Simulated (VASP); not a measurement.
Consider the following.

```yaml
crystal:
  lattice:
    - [0.00000, 3.17727, 3.17727]
    - [3.17727, 0.00000, 3.17727]
    - [3.17727, 3.17727, 0.00000]
  atoms:
    - { symbol: Mg, position: [0.25000, 0.25000, 0.25000] }
    - { symbol: Mg, position: [0.75000, 0.75000, 0.75000] }
    - { symbol: Ge, position: [0.00000, 0.00000, 0.00000] }
```

Calculation: r2SCAN meta-GGA, VASP's PBE PAW potentials (set 64) (plane waves; VASP 6.6.1). Run with 400 eV cut-off, 7×7×7 Γ-centred mesh, tetrahedra with Blöchl corrections, potentials Mg Ge_d.

Task: Tabulate the total density of states (states/eV per cell) against energy (eV; zero at the valence-band maximum or, without a gap, the Fermi level).

Result: 
(E (eV), DOS (states/eV)): (-9.97, 0.28); (-9.61, 0.55); (-9.25, 0.88); (-8.89, 1.94); (-8.53, 2.46); (-8.17, 0.00); (-7.81, 0.00); (-7.45, 0.00); (-7.09, 0.00); (-6.73, 0.00); (-6.49, 0.00); (-6.13, 0.00); (-5.77, 0.00); (-5.41, 0.00); (-5.05, 0.00); (-4.69, 0.46); (-4.33, 2.33); (-3.97, 1.33); (-3.61, 0.64); (-3.25, 1.11); (-2.89, 1.20); (-2.53, 1.05); (-2.17, 1.61); (-1.81, 1.81); (-1.45, 1.76); (-1.09, 1.66); (-0.73, 1.06); (-0.37, 0.47); (-0.01, 0.01); (0.35, 0.00); (0.59, 0.04); (0.95, 0.20); (1.31, 0.47); (1.67, 0.79); (2.03, 1.94); (2.39, 2.63); (2.75, 0.62); (3.11, 0.97); (3.47, 2.50); (3.83, 2.29)
Within 2 eV below the valence-band maximum the largest weight inside VASP's projection spheres is Ge p.

The compound is Mg2Ge in the antifluorite structure. It was relaxed first.
